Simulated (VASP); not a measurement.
Computed with PBE GGA with D3 dispersion (Becke-Johnson damping), VASP's PBE PAW potentials (set 64) (plane waves; VASP 6.6.1).

VASP input:

### INCAR
```
ALGO = Normal
EDIFF = 1E-6
ENCUT = 400
GGA = PE
ISMEAR = 0
IVDW = 12
LASPH = .TRUE.
LCHARG = .FALSE.
LMAXMIX = 4
LORBIT = 11
LREAL = .FALSE.
LVHAR = .TRUE.
LWAVE = .FALSE.
NELM = 100
NELMIN = 4
PREC = Normal
SIGMA = 0.05
SYSTEM = MoSe2 monolayer
```

### POSCAR
```
MoSe2 monolayer
1
    3.2846050138    -0.0000000000    -0.0000000000
   -1.6423025070     2.8445518334     0.0000000000
    0.0000000000    -0.0000000000    18.9749036167
Mo Se
1 2
Direct
  0.6666670000   0.3333330000   0.5000000000
  0.3333330000   0.6666670000   0.5883181177
  0.3333330000   0.6666670000   0.4116818823
```

### KPOINTS
```
Automatic
0
Gamma
  12 12 1
0 0 0
```

POTCAR, in this order: Mo_sv Se (PBE.64 set). Program: vasp_std. Read from the step before: WAVECAR.

### Question
Estimate the energy per atom (σ→0), dispersion energy, band gap (on the k-mesh).

### Answer

- energy per atom (σ→0) = -7.006 eV/atom
- dispersion energy = -1.042 eV
- band gap (on the k-mesh) = 1.55 eV

OSZICAR:
```
       N       E                     dE             d eps       ncg     rms          rms(c)
DAV:   1    -0.199752576537E+02   -0.19975E+02   -0.25818E-03   671   0.692E-01    0.172E-03
DAV:   2    -0.199752578451E+02   -0.19140E-06   -0.71176E-07   456   0.593E-03    0.108E-03
DAV:   3    -0.199752578598E+02   -0.14682E-07   -0.13955E-07   323   0.257E-03    0.456E-04
DAV:   4    -0.199752577213E+02    0.13856E-06   -0.11173E-08   323   0.105E-03
   1 F= -.21017338E+02 E0= -.21017338E+02  d E =-.170705E-22
```

The cell is a sheet with vacuum, built from MoSe2 (2H layered).
